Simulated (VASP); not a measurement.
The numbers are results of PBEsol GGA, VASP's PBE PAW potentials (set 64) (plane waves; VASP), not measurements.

The input files of a VASP run:

### INCAR
```
! general
SYSTEM    =  K2S
PREC      =  Accurate
ENCUT     =  400
LREAL     =  .FALSE.
LASPH     =  .TRUE.

! electronic loop
EDIFF     =  1E-8
NELM      =  100
ALGO      =  Normal

! smearing
ISMEAR    =  0
SIGMA     =  0.01

! functional
GGA       =  PS

! ions
IBRION    =  8
NSW       =  1

! output
LWAVE     =  .FALSE.
LCHARG    =  .FALSE.

! other
LEPSILON  =  .TRUE.
```

### KPOINTS
```
Automatic mesh
0
Gamma
5 5 5
0 0 0
```

File POSCAR:
```
K2S
3.6674290
  0.0000000000   0.9999998915   0.9999998915
  0.9999998915   0.0000000000   0.9999998915
  0.9999998915   0.9999998915   0.0000000000
K S
2 1
Cart
  0.4999999457   0.4999999457   0.4999999457
  1.4999998372   1.4999998372   1.4999998372
  0.0000000000   0.0000000000   0.0000000000
```

POTCAR, in this order: K_sv S (PBE.64 set). Program: vasp_std.

The resulting files:

**OUTCAR**
```


 HEAD OF MICROSCOPIC STATIC DIELECTRIC TENSOR (INDEPENDENT PARTICLE, excluding Hartree and local field effects)
 ------------------------------------------------------
           3.615640    -0.000000    -0.000000
           0.000000     3.615640     0.000000
           0.000000    -0.000000     3.615640
 ------------------------------------------------------

 MACROSCOPIC STATIC DIELECTRIC TENSOR (including local field effects in DFT)
 ------------------------------------------------------
           3.170168     0.000000     0.000000
           0.000000     3.170168    -0.000000
           0.000000     0.000000     3.170168
 ------------------------------------------------------

 PIEZOELECTRIC TENSOR (including local field effects)  for field in x, y, z        (e  Angst)
          XX          YY          ZZ          XY          YZ          ZX
  --------------------------------------------------------------------------------
  x     0.00000     0.00000     0.00000     0.00000     0.00000     0.00000
  y     0.00000     0.00000     0.00000     0.00000     0.00000     0.00000
  z     0.00000     0.00000     0.00000     0.00000     0.00000     0.00000

 PIEZOELECTRIC TENSOR (including local field effects)  for field in x, y, z        (C/m^2)
          XX          YY          ZZ          XY          YZ          ZX
  --------------------------------------------------------------------------------
  x     0.00000     0.00000     0.00000     0.00000     0.00000     0.00000
  y     0.00000     0.00000     0.00000     0.00000     0.00000     0.00000
  z     0.00000     0.00000     0.00000     0.00000     0.00000     0.00000

 BORN EFFECTIVE CHARGES (including local field effects) (in |e|, cummulative output)
 ---------------------------------------------------------------------------------
 ion    1
    1     0.96725     0.00000     0.00000
    2     0.00000     0.96725     0.00000
    3     0.00000    -0.00000     0.96725
 ion    2
    1     0.96725    -0.00000     0.00000
    2     0.00000     0.96725     0.00000
    3     0.00000    -0.00000     0.96725
 ion    3
    1    -1.93451     0.00000    -0.00000
    2     0.00000    -1.93451    -0.00000
    3     0.00000     0.00000    -1.93451
```
(Selected blocks of OUTCAR.)

The dielectric response may not be converged in the k-mesh; for small gaps it tends to come out too large.

The compound is K2S in the antifluorite structure. It was relaxed first.
